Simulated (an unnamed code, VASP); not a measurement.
**Cross-check of ZnF2 (1T-ZnF2, 1 layer) between VASP and the unnamed code**

Aim: how closely do two programs agree when they are given the same cell, functional and k mesh? Of the first pair: The structure shown is the start of the unnamed-code relaxation below; VASP solves that cell, so the two are compared at the walk's first step.

Main program and level: unnamed code; plane waves, with VASP 6.6.1 beside it; PBE.

### 1. Set-up

The cell holds 3 atoms: 2 F and 1 Zn. Cell: a = 2.439 Å, b = 2.439 Å, c = 24.075 Å, α = 90.0°, β = 90.0°, γ = 120.0°. Vacuum lies along c.

### 2. The unnamed code: relaxation, PBE

The unnamed code runs on its default PAW (the set named soft_2) files.

The two programs are compared at the cell with which this relaxation starts, whose forces are those of its first step.

Input file input.yaml:

```yaml
crystal:
  lattice:
    - [2.438894, 0.0, 0.0]
    - [-1.219447, 2.1121441611, 0.0]
    - [0.0, 0.0, 24.0748651544]
  atoms:
    - { symbol: F, position: [0.6666666667, 0.3333333333, 0.4569080628] }
    - { symbol: Zn, position: [0.0, 0.0, 0.5] }
    - { symbol: F, position: [0.3333333333, 0.6666666667, 0.5430919372] }
kpoints:
  mp_grid: { grid: [12, 12, 1] }
hamiltonian:
  xc: pbe
scf:
  occupations: { method: fermi_dirac, width: 0.05 }
  convergence: { dr2_threshold: 1.0e-08 }
efield:
  axis: 3
  dipole_correction: true
  ramp_position: 0.97
  ramp_width: 0.04
relax:
  f_tol: 0.01
  cell: { fix: [c, alpha, beta] }
output:
  write_potential: true
  write_density: true
  volumetric_format: npy
```

On the command line:

```
dft run input.yaml --threads 4 --pin off --max-ram 8192MiB --backend cpu --events-out ev --progress --plain --runs-dir out
```

Numbers of over 12 decimals in the logs are rounded to 6 here.

Output:

```text
Warning: relax.cell: scf.convergence.dr2_threshold = 1e-8 eV is looser than the 3e-10 eV advised for a relaxation that steers and ends on the stress (1e-10 eV for each atom of the cell: 3). What an SCF threshold leaves in a stress goes as its square root, and in the free energy as the threshold itself, and one threshold admits the most on a small cell: [figures from the program's tests cut] Set scf.convergence.dr2_threshold to 3e-10 eV or tighter. The threshold is an SCF's pass mark: one that does not reach it within its budget of iterations ends unconverged, or closes short of it on a stop that the run arms, and scf.convergence.dr2_threshold's page says what that costs each kind of run
Engine: dft, aarch64-unknown-linux-gnu
Pseudopotentials: kind: paw
Pseudopotential: F, paw, valence charge 7, recommended cutoff 420 eV (normal), F.paw
Pseudopotential: Zn, paw, valence charge 12, recommended cutoff 420 eV (normal), Zn.paw
Functional definition: PBE
  parameter kappa = 0.804
  parameter beta = 0.066725
  exchange = pbe_x(kappa = kappa, mu = beta*pi^2/3)
  correlation = pbe_c(beta = beta)
Crystal: 3 atoms, lattice volume = 124.017 Å³
Basis set: ecut = 420 eV, 2355 PW (Γ), exchange–correlation on 36×36×324 points (8 copies of the dense FFT grid, shifted against one another)
Bands: 17, of which v1, the nominal top of the filled ones, is band 13 counted from 1 (12 counted from 0)
Symmetry: 6 space group operations
k-points: 19 of 144 (time reversal used)
Non-local potential: F, projectors of the file, l = 0: 2, l = 1: 2, l = 2: 1
Non-local potential: Zn, projectors of the file, l = 0: 2, l = 1: 2, l = 2: 3, l = 3: 1
PAW form: soft (Blöchl's): semilocal exchange-correlation on the pseudo side does not see the compensation charge
PAW one-centre angular grid: F, 110 points (default); XC on 64 Gauss nodes
PAW one-centre angular grid: Zn, 590 points (default); XC on 64 Gauss nodes
Initial density: superposition of atomic densities (neutral atoms: chi_scale 0, normalization atom), corrected by the library's trained network
Initial wavefunctions: pseudopotential atomic-orbital guess
Functional: x = pbe(κ = 0.804, μ = 0.219515), c = pbe(β = 0.066725)
SCF iter   1: F=—  HF=-4931.091043 eV  |F-HF|=—  |Δ(HF+E_count)|=         —  Δρ=2.46e-3  dr2=2.22e-2  ethr=1.77e-3  p=0.000 e·Å  D=2.91e-6 V/Å  ΔV_dip=-0.00 eV  dr2_dipole=6.09e-9  V_vac-E_F(+/−)=3.60/3.60 eV  ⟨swp⟩=8.3  Hψ=2334  notcnv=0
efield: sawtooth ramp at fractional position 0.9700 (set: `efield.ramp_position`, or a place that a band, a saddle search or an elastic batch's reference lends), width 0.0400; the density the first Hamiltonian is built on has a dipole p = 0.000 e·Å; the dipole correction subtracts the counter field D = 2.91e-6 V/Å, which shifts the + side's vacuum level by -0.00 eV against the − side's; the planar-averaged density in the ramp window peaks in size at 2.8e-6 e/Å³
preconditioner: auto → none  [insulator: Δε(μ)=5.890 eV  Ē_g=18.560 eV  σ=0.050 eV  W_gap=1.00  n_scr=16 (ndim 8)  ℏωp=17.0 eV  f_vac=0.800  D(μ)=0.00/eV (n_scr^D=0)  ε∞_Penn≈1.8]
SCF iter   2: F=—  HF=-4931.082046 eV  |F-HF|=—  |Δ(HF+E_count)|=   9.00e-3  Δρ=1.37e-3  dr2=1.96e-3  ethr=8.53e-5  p=0.000 e·Å  D=6.96e-5 V/Å  ΔV_dip=-0.00 eV  dr2_dipole=1.16e-8  V_vac-E_F(+/−)=4.12/4.12 eV  ⟨swp⟩=3.9  Hψ=944  notcnv=0
SCF iter   3: F=—  HF=-4931.082112 eV  |F-HF|=—  |Δ(HF+E_count)|=   6.57e-5  Δρ=4.30e-4  dr2=3.48e-4  ethr=7.53e-6  p=-0.000 e·Å  D=-2.35e-5 V/Å  ΔV_dip=0.00 eV  dr2_dipole=3.46e-9  V_vac-E_F(+/−)=4.24/4.24 eV  ⟨swp⟩=3.6  Hψ=759  notcnv=0
SCF iter   4: F=—  HF=-4931.082482 eV  |F-HF|=—  |Δ(HF+E_count)|=   3.70e-4  Δρ=3.62e-4  dr2=9.59e-5  ethr=1.34e-6  p=0.000 e·Å  D=2.97e-5 V/Å  ΔV_dip=-0.00 eV  dr2_dipole=2.47e-9  V_vac-E_F(+/−)=4.35/4.35 eV  ⟨swp⟩=3.7  Hψ=829  notcnv=0
SCF iter   5: F=—  HF=-4931.082768 eV  |F-HF|=—  |Δ(HF+E_count)|=   2.86e-4  Δρ=2.20e-5  dr2=2.54e-7  ethr=3.69e-7  p=-0.000 e·Å  D=-4.39e-6 V/Å  ΔV_dip=0.00 eV  dr2_dipole=4.41e-10  V_vac-E_F(+/−)=4.42/4.42 eV  ⟨swp⟩=4.3  Hψ=867  notcnv=0
SCF iter   6: F=—  HF=-4931.082770 eV  |F-HF|=—  |Δ(HF+E_count)|=   1.74e-6  Δρ=1.02e-5  dr2=8.53e-8  ethr=9.79e-10  p=0.000 e·Å  D=1.91e-5 V/Å  ΔV_dip=-0.00 eV  dr2_dipole=7.05e-10  V_vac-E_F(+/−)=4.42/4.42 eV  ⟨swp⟩=3.3  Hψ=802  notcnv=0
SCF iter   7: F=-4931.082770 eV  HF=-4931.082770 eV  |F-HF|=5.91e-8  |Δ(HF+E_count)|=   2.97e-7  Δρ=2.28e-6  dr2=5.68e-9  ethr=3.85e-11  p=-0.000 e·Å  D=-2.21e-6 V/Å  ΔV_dip=0.00 eV  dr2_dipole=3.00e-10  V_vac-E_F(+/−)=4.42/4.41 eV  ⟨swp⟩=9.3  Hψ=2980  notcnv=0
SCF 1 converged in 7 iterations: F = -4931.082770 eV  dr2 = 5.68e-9
[...]
iter 1 solved again at ethr=1.44e-6 eV; its pass at ethr=3.10e-3 eV (dr2=3.74e-4 eV) is discarded
SCF iter   1: F=—  HF=-4936.888996 eV  |F-HF|=—  |Δ(HF+E_count)|=         —  Δρ=3.46e-4  dr2=2.68e-5  ethr=1.44e-6  p=0.000 e·Å  D=4.35e-6 V/Å  ΔV_dip=-0.00 eV  dr2_dipole=6.96e-11  V_vac-E_F(+/−)=6.71/6.71 eV  ⟨swp⟩=3.2  Hψ=2889  notcnv=0
efield: sawtooth ramp at fractional position 0.9700 (set: `efield.ramp_position`, or a place that a band, a saddle search or an elastic batch's reference lends), width 0.0400; the density the first Hamiltonian is built on has a dipole p = 0.000 e·Å; the dipole correction subtracts the counter field D = 4.35e-6 V/Å, which shifts the + side's vacuum level by -0.00 eV against the − side's; the planar-averaged density in the ramp window peaks in size at 4.7e-6 e/Å³
preconditioner: auto → none  [insulator: Δε(μ)=4.544 eV  Ē_g=15.105 eV  σ=0.050 eV  W_gap=1.00  n_scr=14 (ndim 8)  ℏωp=13.1 eV  f_vac=0.808  D(μ)=0.00/eV (n_scr^D=0)  ε∞_Penn≈1.7]
SCF iter   2: F=—  HF=-4936.891331 eV  |F-HF|=—  |Δ(HF+E_count)|=   2.33e-3  Δρ=1.65e-4  dr2=1.26e-5  ethr=1.03e-7  p=0.000 e·Å  D=9.83e-6 V/Å  ΔV_dip=-0.00 eV  dr2_dipole=7.14e-11  V_vac-E_F(+/−)=6.71/6.71 eV  ⟨swp⟩=2.0  Hψ=638  notcnv=0
SCF iter   3: F=—  HF=-4936.892261 eV  |F-HF|=—  |Δ(HF+E_count)|=   9.30e-4  Δρ=8.25e-5  dr2=2.56e-6  ethr=4.84e-8  p=0.000 e·Å  D=3.75e-6 V/Å  ΔV_dip=-0.00 eV  dr2_dipole=8.90e-11  V_vac-E_F(+/−)=6.71/6.71 eV  ⟨swp⟩=2.0  Hψ=536  notcnv=0
SCF iter   4: F=—  HF=-4936.892636 eV  |F-HF|=—  |Δ(HF+E_count)|=   3.74e-4  Δρ=8.71e-6  dr2=3.18e-8  ethr=9.86e-9  p=0.000 e·Å  D=8.81e-6 V/Å  ΔV_dip=-0.00 eV  dr2_dipole=3.28e-11  V_vac-E_F(+/−)=6.71/6.71 eV  ⟨swp⟩=2.1  Hψ=673  notcnv=0
iter 5 met the thresholds in force, and the SCF goes on: an eigenvalue changes by 21.43 meV, over its tolerance of 3.16 meV (output.eigenvalues, Limitations)
SCF iter   5: F=-4936.892649 eV  HF=-4936.892646 eV  |F-HF|=2.67e-6  |Δ(HF+E_count)|=   1.06e-5  Δρ=3.33e-6  dr2=7.21e-9  ethr=3.85e-11  p=0.000 e·Å  D=4.80e-6 V/Å  ΔV_dip=-0.00 eV  dr2_dipole=3.83e-11  V_vac-E_F(+/−)=6.71/6.71 eV  ⟨swp⟩=14.9  Hψ=2883  notcnv=0
iter 6 met the thresholds in force, and the SCF goes on: an eigenvalue changes by 10.95 meV, over its tolerance of 3.16 meV (output.eigenvalues, Limitations)
SCF iter   6: F=-4936.892649 eV  HF=-4936.892649 eV  |F-HF|=9.22e-8  |Δ(HF+E_count)|=   2.58e-6  Δρ=8.44e-7  dr2=1.05e-9  ethr=2.77e-11  p=0.000 e·Å  D=8.64e-6 V/Å  ΔV_dip=-0.00 eV  dr2_dipole=2.78e-11  V_vac-E_F(+/−)=6.71/6.71 eV  ⟨swp⟩=9.9  Hψ=2606  notcnv=0
Mixer restart at iter 6: flushing history
SCF iter   7: F=-4936.892649 eV  HF=-4936.892649 eV  |F-HF|=6.92e-9  |Δ(HF+E_count)|=   9.47e-8  Δρ=1.98e-6  dr2=7.01e-9  ethr=4.05e-12  p=0.000 e·Å  D=1.71e-6 V/Å  ΔV_dip=-0.00 eV  dr2_dipole=2.34e-10  V_vac-E_F(+/−)=6.71/6.71 eV  ⟨swp⟩=7.3  Hψ=2360  notcnv=0
SCF 15 converged in 7 iterations: F = -4936.892649 eV  dr2 = 7.01e-9
relax step  15: F+E_penalty+E_count = -4936.89264880 eV  Δ(F+E_penalty+E_count) = -1.146e-2 eV  max|allowed force component| = 7.393e-4 eV/Å  Δτ_max = 0.0000 Å  P = +0.028 GPa  Ω = 209.795 Å³  fix = [c, alpha, beta]  reactions: c -0.001 GPa  stress off target by 4.18e-2 GPa on what of the cell is left free  SCF on the basis re-selected at this cell (its energy is not comparable with the rows above)  (7 SCF iters)
basis re-selected at this cell: Δ(F+E_penalty+E_count) = -1.146e-2 eV, ΔP = +0.022 GPa vs the last step (what re-selecting the basis moved, of the pressure what is left beyond the Pulay correction that the steps carried, after the strain that the cell walked since its last selection, with what the two solves' SCF thresholds leave and, on support functions, any second-order correction that the steps lacked; it is no m [...]
WARN: The output density's exchange-correlation potential varies sharply where the density is thin. Do not read a vacuum level from v_tot or v_xc, or from such a field of the output density. On a cell that repeats whose density bears no net charge and no dipole along the vacuum's axis use v_es (v_loc + v_h of the components); under efield.dipole_correction with no amplitude use v_es + v_field, which holds any externa [...]
SCF converged after 7 iterations
an eigenvalue changed by more than its tolerance at an iteration that met the thresholds in force, so the SCF went on 2 times, its first undamped step at iteration 6: the last check found none over its tolerance
Free energy (F): -4936.892649 eV
Harris-Foulkes:  -4936.892649 eV  (|F-HF|=6.92e-9)
Internal energy: -4936.892649 eV  (E = F + TS)
E sigma→0 (E₀):  -4936.892649 eV
Fermi energy:    -4.671287 eV
Dipole field:    D = 0.000022 V/Å  (p = 0.000025 e·Å, saw-weighted, corrected)
Work function:   Φ+ = 6.7073 eV   Φ− = 6.7078 eV
Levels:          The Fermi level and band energies are counted from a zero that moves with the ramp; work functions are not
--- Per-component energies (eV) ---
  E_band       = -317.575599
  E_kinetic    = 542.328660
  E_local      = -24598.828314  (includes V_loc(G=0)·N_el)
  E_nonlocal   = 771.080425
  E_hartree    = 11882.785186
  E_xc         = -293.984569
  E_vxc        = -252.999627  (∫ρ·V_xc dr)
  E_paw        = -2238.090354  (= ΣΔE_a)
  E_vpaw       = -544.731318  (= ΣTr[D̂ρ^β])
  E_aug_tail   = 0.003727  (compensation charges beyond the density's cutoff)
  E_efield     = 0.000000  (sawtooth field / dipole correction)
  E_vefield    = -0.000136  (∫n·V_field dr)
  E_ewald      = 8997.812591
  E_smearing   = -0.000000  (= −TS)
  E_closure    = -0.000000  (closes the sum)
  Σ components = -4936.892649   (vs F -4936.892649, Δ=0.00e0)
--- Forces (eV/Å), atoms counted from 1 ---
  atom   1  F      0.00000000     0.00000000     0.00069959
  atom   2  Zn     0.00000000     0.00000000     0.00006013
  atom   3  F      0.00000000    -0.00000000    -0.00072906
  max |Σ_I F_I| component: 3.07e-5 eV/Å
--- Stress (GPa, compression-positive) ---
        0.041844      -0.000000       0.000000
       -0.000000       0.041844       0.000000
       -0.000000       0.000000      -0.001112
  P = ⅓ Tr σ = 0.0275 GPa (0.275 kbar)
--- Band table (eV; the first three rows and the last of 19) ---
  k-point 0: bands = [... 9 lower, -8.4806, -8.1871, -7.0208, -7.0208, -2.4752, 0.7995, 1.8935, 2.2935]
  k-point 1: bands = [... 9 lower, -8.4163, -8.1389, -7.1361, -7.0397, -2.2321, 0.9695, 2.0251, 2.4253]
  k-point 2: bands = [... 9 lower, -8.4430, -8.0365, -7.4127, -7.0765, -1.5860, 1.4395, 2.4157, 2.8171]
  k-point 18: bands = [... 9 lower, -8.9142, -8.9142, -7.3400, -7.3400, 1.8943, 5.4056, 5.4056, 5.4347]
--- Relaxed structure (12 steps of the walk, 12 accepted, 3 SCFs on fresh bases) ---
  F+E_penalty+E_count = -4936.89264880 eV   max|allowed force component| = 7.393e-4 eV/Å   (the final SCF, on the basis selected at the relaxed cell)
  cell:  # Å, volume = 209.7946 Å³
    - [3.172122, 0, 0]
    - [-1.586061, 2.747138, 0]
    - [0, 0, 24.0748651544]
  atoms:
    - { symbol: F, position: [0.666667, 0.333333, 0.459265] }
    - { symbol: Zn, position: [0, 0, 0.500000] }
    - { symbol: F, position: [0.333333, 0.666667, 0.540735] }
```

Run time: 20 s. Hardware: 4 threads of Arm Neoverse V2, shared host; peak memory 0.47 GiB.

The column dr2 measures how far the density is from self-consistency, as an energy; F and HF (Harris–Foulkes) agree once it is small.

### 3. VASP: single point, PBE, start cell, pair 1

The same cell, functional, mesh and smearing now go to VASP, with its own data sets.

Lines of VASP's logs that name or quote its potential files are left out.

Input file INCAR:

```
SYSTEM = ZnF2
PREC = Accurate
ENCUT = 520
EDIFF = 1E-06
NELM = 120
ISMEAR = -1
SIGMA = 0.05
LREAL = .FALSE.
ALGO = Normal
GGA = PE
NBANDS = 19
LORBIT = 11
LWAVE = .FALSE.
LCHARG = .FALSE.
ISIF = 2
LDIPOL = .TRUE.
IDIPOL = 3
DIPOL = 0.5 0.5 0.5
LVHAR = .TRUE.
LASPH = .TRUE.
GGA_COMPAT = .FALSE.
EFERMI = MIDGAP
NELMDL = -8
```

Input file POSCAR:

```
ZnF2
1.0
    2.4388940000      0.0000000000      0.0000000000
   -1.2194470000      2.1121440000      0.0000000000
    0.0000000000      0.0000000000     24.0748650000
F Zn
2 1
Direct
    0.6666666667      0.3333333333      0.4569080657
    0.3333333333      0.6666666667      0.5430919343
    0.0000000000      0.0000000000      0.5000000208
```

Input file KPOINTS:

```
Automatic mesh
0
Gamma
12 12 1
0 0 0
```

PAW data sets: F and Zn (PBE family, release 64).

On the command line:

```
mpirun -np 1 vasp_std
```

Output:

```text
[banner, memory and clock lines left out]
running    1 mpi-ranks, on    1 nodes
 distrk:  each k-point on    1 cores,    1 groups
 distr:  one band on    1 cores,    1 groups

 POSCAR found type information on POSCAR F Zn
 POSCAR found :  2 types and       3 ions
 LDA part: xc-table for (Slater+PW92), standard interpolation
 POSCAR, INCAR and KPOINTS ok, starting setup
 FFT: planning ... GRIDC
 FFT: planning ... GRID_SOFT
 FFT: planning ... GRID
 WAVECAR not read
 entering main loop
       N       E                     dE             d eps       ncg     rms          rms(c)
DAV:   1     0.273986834385E+03    0.27399E+03   -0.12365E+04   722   0.125E+03
DAV:   2     0.192145827343E+02   -0.25477E+03   -0.23395E+03   920   0.326E+02
DAV:   3    -0.649529320795E+01   -0.25710E+02   -0.25658E+02   892   0.132E+02
DAV:   4    -0.687367257036E+01   -0.37838E+00   -0.37824E+00   887   0.178E+01
DAV:   5    -0.687679895622E+01   -0.31264E-02   -0.31262E-02   925   0.141E+00
DAV:   6    -0.687684608416E+01   -0.47128E-04   -0.47128E-04   882   0.153E-01
DAV:   7    -0.687684715009E+01   -0.10659E-05   -0.10659E-05   939   0.197E-02
DAV:   8    -0.687684717911E+01   -0.29020E-07   -0.28962E-07   699   0.286E-03    0.306E+01
DAV:   9    -0.529511641100E+01    0.15817E+01   -0.43346E+00  1157   0.345E+01    0.205E+01
DAV:  10    -0.535126440919E+01   -0.56148E-01   -0.18258E+00   844   0.125E+01    0.226E+00
DAV:  11    -0.528046643150E+01    0.70798E-01   -0.32525E-01   859   0.504E+00    0.419E-01
DAV:  12    -0.528119428261E+01   -0.72785E-03   -0.15569E-02   819   0.356E+00    0.975E-02
DAV:  13    -0.528134527484E+01   -0.15099E-03   -0.25305E-03   838   0.776E-01    0.571E-02
DAV:  14    -0.528139175067E+01   -0.46476E-04   -0.22057E-04   829   0.136E-01    0.826E-03
DAV:  15    -0.528140045611E+01   -0.87054E-05   -0.88039E-06  1015   0.701E-02    0.301E-03
DAV:  16    -0.528141591768E+01   -0.15462E-04   -0.13334E-06   666   0.186E-02    0.104E-03
DAV:  17    -0.528142913198E+01   -0.13214E-04   -0.29147E-07   689   0.723E-03    0.120E-03
DAV:  18    -0.528144356104E+01   -0.14429E-04   -0.79584E-07   699   0.259E-02    0.260E-03
DAV:  19    -0.528144560095E+01   -0.20399E-05   -0.15951E-07   683   0.153E-02    0.103E-03
DAV:  20    -0.528144629777E+01   -0.69682E-06   -0.75070E-08   617   0.581E-03
   1 F= -.52814463E+01 E0= -.52814463E+01  d E =0.000000E+00
```

Hardware: 1 MPI rank of Intel Xeon Platinum 8488C (Sapphire Rapids), shared host.

(Part 1 of 2 ends here.)

[Lines on the potential files, build, host, timing and source positions are cut from VASP's logs without a mark.]

[Logs are printed without paths, hosts, clocks, repeated set-up lines and the standing remarks that a program may print on its own settings, such as how far it seeks lower states.]

[Hosts, paths, dates, database ids (printed as entryN), source tags and the programs' standing remarks are cut or masked in the printed files.]

[VASP runs that did not converge can be left out without a line of their own.]
